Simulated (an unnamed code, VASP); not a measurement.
# SiGe in two plane-wave programs

Aim: how closely do two programs agree when they are given the same cell, functional and k mesh? The cell is generated by rule, not measured, and may not be a known phase. The cell is taken from a series of runs on this material, whose earlier steps may have relaxed, scaled, displaced or heated it; both programs get it as it stands.

Method: plane waves, with VASP 6.6.1 beside it; LDA, in the unnamed code.

## Step 1: Set-up

Symmetry: Pmma, No. 51, orthorhombic system. Conventional cell: a = 3.887 Å, b = 3.892 Å, c = 5.502 Å, α = 90.00°, β = 90.00°, γ = 90.00°. Nearest to Si lie 2 Si at 2.35 Å and 2 Ge at 2.38 Å. Nearest to Ge lie 2 Si at 2.38 Å and 2 Ge at 2.42 Å. Farther neighbours are not listed.

Structure file:

```xyz
4
Lattice="3.8873 0.0000 0.0000 0.0000 3.8918 0.0000 0.0000 0.0000 5.5024" Properties=species:S:1:pos:R:3 pbc="T T T"
Si    0.0000    0.0000    0.0270
Si    1.9437    0.0000    1.3486
Ge    1.9437    1.9459    2.7209
Ge    0.0000    1.9459    4.1571
```

## Step 2: VASP: relaxation of cell and atoms, LDA, pair 1

The relaxed volume is the usual yardstick between codes: in a stiff, nearly cubic crystal its relative difference is about their pressure difference at one cell divided by the bulk modulus.

Lines of VASP's logs that name or quote its potential files are left out.

Contents of INCAR:

```
SYSTEM = SiGe
PREC = Accurate
ENCUT = 500
EDIFF = 1E-07
NELM = 120
ISMEAR = 0
SIGMA = 0.01
LREAL = .FALSE.
ALGO = Normal
GGA = PW92
NBANDS = 24
LORBIT = 11
LWAVE = .FALSE.
LCHARG = .FALSE.
ISIF = 3
ISYM = 2
IBRION = 2
NSW = 80
EDIFFG = -0.005
LASPH = .TRUE.
GGA_COMPAT = .FALSE.
NELMIN = 4
EFERMI = MIDGAP
KPAR = 2
```

Contents of POSCAR:

```
SiGe
1.0
    3.8873370000      0.0000000000      0.0000000000
    0.0000000000      3.8917570000      0.0000000000
    0.0000000000      0.0000000000      5.5024470000
Si Ge
2 2
Direct
    0.0000000000      0.0000000000      0.0049032730
    0.5000000000      0.0000000000      0.2450965907
    0.5000000000      0.5000000000      0.4944946312
    0.0000000000      0.5000000000      0.7555052325
```

Contents of KPOINTS:

```
Points of the shifted mesh
384
Reciprocal
 0.0625000000  0.0625000000  0.0833333333 1
 0.0625000000  0.0625000000  0.2500000000 1
 0.0625000000  0.0625000000  0.4166666667 1
 0.0625000000  0.0625000000  0.5833333333 1
 0.0625000000  0.0625000000  0.7500000000 1
 0.0625000000  0.0625000000  0.9166666667 1
 0.0625000000  0.1875000000  0.0833333333 1
 0.0625000000  0.1875000000  0.2500000000 1
 0.0625000000  0.1875000000  0.4166666667 1
 0.0625000000  0.1875000000  0.5833333333 1
 0.0625000000  0.1875000000  0.7500000000 1
 0.0625000000  0.1875000000  0.9166666667 1
 0.0625000000  0.3125000000  0.0833333333 1
 0.0625000000  0.3125000000  0.2500000000 1
 0.0625000000  0.3125000000  0.4166666667 1
 0.0625000000  0.3125000000  0.5833333333 1
 0.0625000000  0.3125000000  0.7500000000 1
 0.0625000000  0.3125000000  0.9166666667 1
 0.0625000000  0.4375000000  0.0833333333 1
 0.0625000000  0.4375000000  0.2500000000 1
 0.0625000000  0.4375000000  0.4166666667 1
 0.0625000000  0.4375000000  0.5833333333 1
 0.0625000000  0.4375000000  0.7500000000 1
 0.0625000000  0.4375000000  0.9166666667 1
 0.0625000000  0.5625000000  0.0833333333 1
 0.0625000000  0.5625000000  0.2500000000 1
 0.0625000000  0.5625000000  0.4166666667 1
 0.0625000000  0.5625000000  0.5833333333 1
 0.0625000000  0.5625000000  0.7500000000 1
 0.0625000000  0.5625000000  0.9166666667 1
 0.0625000000  0.6875000000  0.0833333333 1
 0.0625000000  0.6875000000  0.2500000000 1
 0.0625000000  0.6875000000  0.4166666667 1
 0.0625000000  0.6875000000  0.5833333333 1
 0.0625000000  0.6875000000  0.7500000000 1
 0.0625000000  0.6875000000  0.9166666667 1
 0.0625000000  0.8125000000  0.0833333333 1
 0.0625000000  0.8125000000  0.2500000000 1
 0.0625000000  0.8125000000  0.4166666667 1
 0.0625000000  0.8125000000  0.5833333333 1
 0.0625000000  0.8125000000  0.7500000000 1
 0.0625000000  0.8125000000  0.9166666667 1
 0.0625000000  0.9375000000  0.0833333333 1
 0.0625000000  0.9375000000  0.2500000000 1
 0.0625000000  0.9375000000  0.4166666667 1
 0.0625000000  0.9375000000  0.5833333333 1
 0.0625000000  0.9375000000  0.7500000000 1
 0.0625000000  0.9375000000  0.9166666667 1
 0.1875000000  0.0625000000  0.0833333333 1
 0.1875000000  0.0625000000  0.2500000000 1
 0.1875000000  0.0625000000  0.4166666667 1
 0.1875000000  0.0625000000  0.5833333333 1
 0.1875000000  0.0625000000  0.7500000000 1
 0.1875000000  0.0625000000  0.9166666667 1
 0.1875000000  0.1875000000  0.0833333333 1
 0.1875000000  0.1875000000  0.2500000000 1
 0.1875000000  0.1875000000  0.4166666667 1
 0.1875000000  0.1875000000  0.5833333333 1
 0.1875000000  0.1875000000  0.7500000000 1
 0.1875000000  0.1875000000  0.9166666667 1
 0.1875000000  0.3125000000  0.0833333333 1
 0.1875000000  0.3125000000  0.2500000000 1
 0.1875000000  0.3125000000  0.4166666667 1
 0.1875000000  0.3125000000  0.5833333333 1
 0.1875000000  0.3125000000  0.7500000000 1
 0.1875000000  0.3125000000  0.9166666667 1
 0.1875000000  0.4375000000  0.0833333333 1
 0.1875000000  0.4375000000  0.2500000000 1
 0.1875000000  0.4375000000  0.4166666667 1
 0.1875000000  0.4375000000  0.5833333333 1
 0.1875000000  0.4375000000  0.7500000000 1
 0.1875000000  0.4375000000  0.9166666667 1
 0.1875000000  0.5625000000  0.0833333333 1
 0.1875000000  0.5625000000  0.2500000000 1
 0.1875000000  0.5625000000  0.4166666667 1
 0.1875000000  0.5625000000  0.5833333333 1
 0.1875000000  0.5625000000  0.7500000000 1
 0.1875000000  0.5625000000  0.9166666667 1
 0.1875000000  0.6875000000  0.0833333333 1
 0.1875000000  0.6875000000  0.2500000000 1
 0.1875000000  0.6875000000  0.4166666667 1
 0.1875000000  0.6875000000  0.5833333333 1
 0.1875000000  0.6875000000  0.7500000000 1
 0.1875000000  0.6875000000  0.9166666667 1
 0.1875000000  0.8125000000  0.0833333333 1
 0.1875000000  0.8125000000  0.2500000000 1
 0.1875000000  0.8125000000  0.4166666667 1
 0.1875000000  0.8125000000  0.5833333333 1
 0.1875000000  0.8125000000  0.7500000000 1
 0.1875000000  0.8125000000  0.9166666667 1
 0.1875000000  0.9375000000  0.0833333333 1
 0.1875000000  0.9375000000  0.2500000000 1
 0.1875000000  0.9375000000  0.4166666667 1
 0.1875000000  0.9375000000  0.5833333333 1
 0.1875000000  0.9375000000  0.7500000000 1
 0.1875000000  0.9375000000  0.9166666667 1
 0.3125000000  0.0625000000  0.0833333333 1
 0.3125000000  0.0625000000  0.2500000000 1
 0.3125000000  0.0625000000  0.4166666667 1
 0.3125000000  0.0625000000  0.5833333333 1
 0.3125000000  0.0625000000  0.7500000000 1
 0.3125000000  0.0625000000  0.9166666667 1
 0.3125000000  0.1875000000  0.0833333333 1
 0.3125000000  0.1875000000  0.2500000000 1
 0.3125000000  0.1875000000  0.4166666667 1
 0.3125000000  0.1875000000  0.5833333333 1
 0.3125000000  0.1875000000  0.7500000000 1
 0.3125000000  0.1875000000  0.9166666667 1
 0.3125000000  0.3125000000  0.0833333333 1
 0.3125000000  0.3125000000  0.2500000000 1
 0.3125000000  0.3125000000  0.4166666667 1
 0.3125000000  0.3125000000  0.5833333333 1
[... 46 lines left out ...]
 0.4375000000  0.3125000000  0.2500000000 1
 0.4375000000  0.3125000000  0.4166666667 1
 0.4375000000  0.3125000000  0.5833333333 1
 0.4375000000  0.3125000000  0.7500000000 1
 0.4375000000  0.3125000000  0.9166666667 1
 0.4375000000  0.4375000000  0.0833333333 1
 0.4375000000  0.4375000000  0.2500000000 1
 0.4375000000  0.4375000000  0.4166666667 1
 0.4375000000  0.4375000000  0.5833333333 1
 0.4375000000  0.4375000000  0.7500000000 1
 0.4375000000  0.4375000000  0.9166666667 1
 0.4375000000  0.5625000000  0.0833333333 1
 0.4375000000  0.5625000000  0.2500000000 1
 0.4375000000  0.5625000000  0.4166666667 1
 0.4375000000  0.5625000000  0.5833333333 1
 0.4375000000  0.5625000000  0.7500000000 1
 0.4375000000  0.5625000000  0.9166666667 1
 0.4375000000  0.6875000000  0.0833333333 1
 0.4375000000  0.6875000000  0.2500000000 1
 0.4375000000  0.6875000000  0.4166666667 1
 0.4375000000  0.6875000000  0.5833333333 1
 0.4375000000  0.6875000000  0.7500000000 1
 0.4375000000  0.6875000000  0.9166666667 1
 0.4375000000  0.8125000000  0.0833333333 1
 0.4375000000  0.8125000000  0.2500000000 1
 0.4375000000  0.8125000000  0.4166666667 1
 0.4375000000  0.8125000000  0.5833333333 1
 0.4375000000  0.8125000000  0.7500000000 1
 0.4375000000  0.8125000000  0.9166666667 1
 0.4375000000  0.9375000000  0.0833333333 1
 0.4375000000  0.9375000000  0.2500000000 1
 0.4375000000  0.9375000000  0.4166666667 1
 0.4375000000  0.9375000000  0.5833333333 1
 0.4375000000  0.9375000000  0.7500000000 1
 0.4375000000  0.9375000000  0.9166666667 1
 0.5625000000  0.0625000000  0.0833333333 1
 0.5625000000  0.0625000000  0.2500000000 1
 0.5625000000  0.0625000000  0.4166666667 1
 0.5625000000  0.0625000000  0.5833333333 1
 0.5625000000  0.0625000000  0.7500000000 1
 0.5625000000  0.0625000000  0.9166666667 1
 0.5625000000  0.1875000000  0.0833333333 1
 0.5625000000  0.1875000000  0.2500000000 1
 0.5625000000  0.1875000000  0.4166666667 1
 0.5625000000  0.1875000000  0.5833333333 1
 0.5625000000  0.1875000000  0.7500000000 1
 0.5625000000  0.1875000000  0.9166666667 1
 0.5625000000  0.3125000000  0.0833333333 1
 0.5625000000  0.3125000000  0.2500000000 1
 0.5625000000  0.3125000000  0.4166666667 1
 0.5625000000  0.3125000000  0.5833333333 1
 0.5625000000  0.3125000000  0.7500000000 1
 0.5625000000  0.3125000000  0.9166666667 1
 0.5625000000  0.4375000000  0.0833333333 1
 0.5625000000  0.4375000000  0.2500000000 1
 0.5625000000  0.4375000000  0.4166666667 1
 0.5625000000  0.4375000000  0.5833333333 1
 0.5625000000  0.4375000000  0.7500000000 1
 0.5625000000  0.4375000000  0.9166666667 1
 0.5625000000  0.5625000000  0.0833333333 1
 0.5625000000  0.5625000000  0.2500000000 1
 0.5625000000  0.5625000000  0.4166666667 1
 0.5625000000  0.5625000000  0.5833333333 1
 0.5625000000  0.5625000000  0.7500000000 1
 0.5625000000  0.5625000000  0.9166666667 1
 0.5625000000  0.6875000000  0.0833333333 1
 0.5625000000  0.6875000000  0.2500000000 1
 0.5625000000  0.6875000000  0.4166666667 1
 0.5625000000  0.6875000000  0.5833333333 1
 0.5625000000  0.6875000000  0.7500000000 1
 0.5625000000  0.6875000000  0.9166666667 1
 0.5625000000  0.8125000000  0.0833333333 1
 0.5625000000  0.8125000000  0.2500000000 1
 0.5625000000  0.8125000000  0.4166666667 1
 0.5625000000  0.8125000000  0.5833333333 1
 0.5625000000  0.8125000000  0.7500000000 1
 0.5625000000  0.8125000000  0.9166666667 1
 0.5625000000  0.9375000000  0.0833333333 1
 0.5625000000  0.9375000000  0.2500000000 1
 0.5625000000  0.9375000000  0.4166666667 1
 0.5625000000  0.9375000000  0.5833333333 1
 0.5625000000  0.9375000000  0.7500000000 1
 0.5625000000  0.9375000000  0.9166666667 1
 0.6875000000  0.0625000000  0.0833333333 1
 0.6875000000  0.0625000000  0.2500000000 1
 0.6875000000  0.0625000000  0.4166666667 1
 0.6875000000  0.0625000000  0.5833333333 1
 0.6875000000  0.0625000000  0.7500000000 1
 0.6875000000  0.0625000000  0.9166666667 1
 0.6875000000  0.1875000000  0.0833333333 1
 0.6875000000  0.1875000000  0.2500000000 1
 0.6875000000  0.1875000000  0.4166666667 1
 0.6875000000  0.1875000000  0.5833333333 1
 0.6875000000  0.1875000000  0.7500000000 1
 0.6875000000  0.1875000000  0.9166666667 1
 0.6875000000  0.3125000000  0.0833333333 1
 0.6875000000  0.3125000000  0.2500000000 1
 0.6875000000  0.3125000000  0.4166666667 1
 0.6875000000  0.3125000000  0.5833333333 1
 0.6875000000  0.3125000000  0.7500000000 1
 0.6875000000  0.3125000000  0.9166666667 1
 0.6875000000  0.4375000000  0.0833333333 1
 0.6875000000  0.4375000000  0.2500000000 1
 0.6875000000  0.4375000000  0.4166666667 1
 0.6875000000  0.4375000000  0.5833333333 1
 0.6875000000  0.4375000000  0.7500000000 1
 0.6875000000  0.4375000000  0.9166666667 1
 0.6875000000  0.5625000000  0.0833333333 1
 0.6875000000  0.5625000000  0.2500000000 1
 0.6875000000  0.5625000000  0.4166666667 1
 0.6875000000  0.5625000000  0.5833333333 1
 0.6875000000  0.5625000000  0.7500000000 1
 0.6875000000  0.5625000000  0.9166666667 1
 0.6875000000  0.6875000000  0.0833333333 1
 0.6875000000  0.6875000000  0.2500000000 1
 0.6875000000  0.6875000000  0.4166666667 1
 0.6875000000  0.6875000000  0.5833333333 1
 0.6875000000  0.6875000000  0.7500000000 1
 0.6875000000  0.6875000000  0.9166666667 1
 0.6875000000  0.8125000000  0.0833333333 1
 0.6875000000  0.8125000000  0.2500000000 1
 0.6875000000  0.8125000000  0.4166666667 1
 0.6875000000  0.8125000000  0.5833333333 1
 0.6875000000  0.8125000000  0.7500000000 1
 0.6875000000  0.8125000000  0.9166666667 1
 0.6875000000  0.9375000000  0.0833333333 1
 0.6875000000  0.9375000000  0.2500000000 1
 0.6875000000  0.9375000000  0.4166666667 1
 0.6875000000  0.9375000000  0.5833333333 1
 0.6875000000  0.9375000000  0.7500000000 1
 0.6875000000  0.9375000000  0.9166666667 1
 0.8125000000  0.0625000000  0.0833333333 1
 0.8125000000  0.0625000000  0.2500000000 1
 0.8125000000  0.0625000000  0.4166666667 1
 0.8125000000  0.0625000000  0.5833333333 1
 0.8125000000  0.0625000000  0.7500000000 1
 0.8125000000  0.0625000000  0.9166666667 1
 0.8125000000  0.1875000000  0.0833333333 1
 0.8125000000  0.1875000000  0.2500000000 1
 0.8125000000  0.1875000000  0.4166666667 1
 0.8125000000  0.1875000000  0.5833333333 1
 0.8125000000  0.1875000000  0.7500000000 1
 0.8125000000  0.1875000000  0.9166666667 1
 0.8125000000  0.3125000000  0.0833333333 1
 0.8125000000  0.3125000000  0.2500000000 1
 0.8125000000  0.3125000000  0.4166666667 1
 0.8125000000  0.3125000000  0.5833333333 1
 0.8125000000  0.3125000000  0.7500000000 1
 0.8125000000  0.3125000000  0.9166666667 1
 0.8125000000  0.4375000000  0.0833333333 1
 0.8125000000  0.4375000000  0.2500000000 1
 0.8125000000  0.4375000000  0.4166666667 1
 0.8125000000  0.4375000000  0.5833333333 1
 0.8125000000  0.4375000000  0.7500000000 1
 0.8125000000  0.4375000000  0.9166666667 1
 0.8125000000  0.5625000000  0.0833333333 1
 0.8125000000  0.5625000000  0.2500000000 1
 0.8125000000  0.5625000000  0.4166666667 1
 0.8125000000  0.5625000000  0.5833333333 1
 0.8125000000  0.5625000000  0.7500000000 1
 0.8125000000  0.5625000000  0.9166666667 1
 0.8125000000  0.6875000000  0.0833333333 1
 0.8125000000  0.6875000000  0.2500000000 1
 0.8125000000  0.6875000000  0.4166666667 1
 0.8125000000  0.6875000000  0.5833333333 1
 0.8125000000  0.6875000000  0.7500000000 1
 0.8125000000  0.6875000000  0.9166666667 1
 0.8125000000  0.8125000000  0.0833333333 1
 0.8125000000  0.8125000000  0.2500000000 1
 0.8125000000  0.8125000000  0.4166666667 1
 0.8125000000  0.8125000000  0.5833333333 1
 0.8125000000  0.8125000000  0.7500000000 1
 0.8125000000  0.8125000000  0.9166666667 1
 0.8125000000  0.9375000000  0.0833333333 1
 0.8125000000  0.9375000000  0.2500000000 1
 0.8125000000  0.9375000000  0.4166666667 1
 0.8125000000  0.9375000000  0.5833333333 1
 0.8125000000  0.9375000000  0.7500000000 1
 0.8125000000  0.9375000000  0.9166666667 1
 0.9375000000  0.0625000000  0.0833333333 1
 0.9375000000  0.0625000000  0.2500000000 1
 0.9375000000  0.0625000000  0.4166666667 1
 0.9375000000  0.0625000000  0.5833333333 1
 0.9375000000  0.0625000000  0.7500000000 1
 0.9375000000  0.0625000000  0.9166666667 1
 0.9375000000  0.1875000000  0.0833333333 1
 0.9375000000  0.1875000000  0.2500000000 1
 0.9375000000  0.1875000000  0.4166666667 1
 0.9375000000  0.1875000000  0.5833333333 1
 0.9375000000  0.1875000000  0.7500000000 1
 0.9375000000  0.1875000000  0.9166666667 1
 0.9375000000  0.3125000000  0.0833333333 1
 0.9375000000  0.3125000000  0.2500000000 1
 0.9375000000  0.3125000000  0.4166666667 1
 0.9375000000  0.3125000000  0.5833333333 1
 0.9375000000  0.3125000000  0.7500000000 1
 0.9375000000  0.3125000000  0.9166666667 1
 0.9375000000  0.4375000000  0.0833333333 1
 0.9375000000  0.4375000000  0.2500000000 1
 0.9375000000  0.4375000000  0.4166666667 1
 0.9375000000  0.4375000000  0.5833333333 1
 0.9375000000  0.4375000000  0.7500000000 1
 0.9375000000  0.4375000000  0.9166666667 1
 0.9375000000  0.5625000000  0.0833333333 1
 0.9375000000  0.5625000000  0.2500000000 1
 0.9375000000  0.5625000000  0.4166666667 1
 0.9375000000  0.5625000000  0.5833333333 1
 0.9375000000  0.5625000000  0.7500000000 1
 0.9375000000  0.5625000000  0.9166666667 1
 0.9375000000  0.6875000000  0.0833333333 1
 0.9375000000  0.6875000000  0.2500000000 1
 0.9375000000  0.6875000000  0.4166666667 1
 0.9375000000  0.6875000000  0.5833333333 1
 0.9375000000  0.6875000000  0.7500000000 1
 0.9375000000  0.6875000000  0.9166666667 1
 0.9375000000  0.8125000000  0.0833333333 1
 0.9375000000  0.8125000000  0.2500000000 1
 0.9375000000  0.8125000000  0.4166666667 1
 0.9375000000  0.8125000000  0.5833333333 1
 0.9375000000  0.8125000000  0.7500000000 1
 0.9375000000  0.8125000000  0.9166666667 1
 0.9375000000  0.9375000000  0.0833333333 1
 0.9375000000  0.9375000000  0.2500000000 1
 0.9375000000  0.9375000000  0.4166666667 1
 0.9375000000  0.9375000000  0.5833333333 1
 0.9375000000  0.9375000000  0.7500000000 1
 0.9375000000  0.9375000000  0.9166666667 1
```

PAW data sets: Si and Ge_d (LDA family, release 64).

Started as:

```bash
> mpirun -np 2 vasp_std
```

Numbers of over 12 decimals in the logs are rounded to 6 here.

What it wrote:

```text
[banner, memory and clock lines left out]
running    2 mpi-ranks, on    1 nodes
 distrk:  each k-point on    1 cores,    2 groups
 distr:  one band on    1 cores,    1 groups

 POSCAR found type information on POSCAR SiGe
 POSCAR found :  2 types and       4 ions
|                                                                             |
|               ----> ADVICE to this user running VASP <----                  |
|                                                                             |
|     You enforced a specific xc type in the INCAR file but a different       |
|     [... a line on the potential file left out ...]
|     I HOPE YOU KNOW WHAT YOU ARE DOING!                                     |
|                                                                             |

 LDA part: xc-table for (Slater(with rela. corr.)+PW92), standard interpolation
 POSCAR, INCAR and KPOINTS ok, starting setup
 FFT: planning ... GRIDC
 FFT: planning ... GRID_SOFT
 FFT: planning ... GRID
 WAVECAR not read
 entering main loop
       N       E                     dE             d eps       ncg     rms          rms(c)
DAV:   1     0.258621803736E+03    0.25862E+03   -0.17693E+04 21352   0.310E+03
DAV:   2     0.175899550967E+02   -0.24103E+03   -0.23426E+03 18736   0.684E+02
DAV:   3    -0.212149686653E+02   -0.38805E+02   -0.38581E+02 23000   0.157E+02
DAV:   4    -0.226917714475E+02   -0.14768E+01   -0.14763E+01 21376   0.360E+01
DAV:   5    -0.227266342857E+02   -0.34863E-01   -0.34861E-01 23384   0.590E+00    0.605E+00
DAV:   6    -0.224158385531E+02    0.31080E+00   -0.15961E-01 21672   0.241E+00    0.354E+00
DAV:   7    -0.222705279926E+02    0.14531E+00   -0.27527E-01 20696   0.279E+00    0.277E-01
DAV:   8    -0.222713852995E+02   -0.85731E-03   -0.20191E-02 22816   0.132E+00    0.189E-01
DAV:   9    -0.222715832936E+02   -0.19799E-03   -0.12308E-03 22304   0.208E-01    0.788E-02
DAV:  10    -0.222715792511E+02    0.40424E-05   -0.72126E-05 23000   0.661E-02    0.367E-02
DAV:  11    -0.222715866254E+02   -0.73743E-05   -0.90735E-06 22032   0.255E-02    0.142E-02
DAV:  12    -0.222715857690E+02    0.85643E-06   -0.19396E-06 23040   0.152E-02    0.124E-03
DAV:  13    -0.222715857720E+02   -0.30122E-08   -0.16739E-07 17768   0.328E-03
   1 F= -.22271586E+02 E0= -.22271586E+02  d E =-.222716E+02
 curvature:   0.00 expect dE= 0.000E+00 dE for cont linesearch  0.000E+00
 trial: gam= 0.00000 g(F)=  0.105E-04 g(S)=  0.717E-05 ort = 0.000E+00 (trialstep = 0.100E+01)
 search vector abs. value=  0.177E-04
 bond charge predicted
       N       E                     dE             d eps       ncg     rms          rms(c)
DAV:   1    -0.222716708315E+02   -0.85063E-04   -0.27040E-03 29952   0.634E-01    0.525E-02
DAV:   2    -0.222716148420E+02    0.55990E-04   -0.12939E-04 23384   0.165E-01    0.268E-02
DAV:   3    -0.222715955908E+02    0.19251E-04   -0.37734E-05 25888   0.835E-02    0.685E-03
DAV:   4    -0.222715945857E+02    0.10051E-05   -0.32413E-06 22904   0.254E-02    0.391E-03
DAV:   5    -0.222715943587E+02    0.22701E-06   -0.20180E-07 16336   0.572E-03    0.106E-03
DAV:   6    -0.222715943597E+02   -0.10496E-08   -0.43280E-08 11896   0.271E-03
   2 F= -.22271594E+02 E0= -.22271594E+02  d E =-.858777E-05
 trial-energy change:   -0.000009  1 .order   -0.000008   -0.000018    0.000001
 step:   0.9383(harm=  0.9383)  dis= 0.00039  next Energy=   -22.271594 (dE=-0.828E-05)
 reached required accuracy - stopping structural energy minimisation
```

[end of part 1 of 4]

[Lines on the potential files, build, host, timing and source positions are cut from VASP's logs without a mark.]

[Logs are printed without paths, hosts, clocks, repeated set-up lines and the standing remarks that a program may print on its own settings, such as how far it seeks lower states.]

[Hosts, paths, dates, database ids (printed as entryN), source tags and the programs' standing remarks are cut or masked in the printed files.]

[VASP runs that did not converge can be left out without a line of their own.]
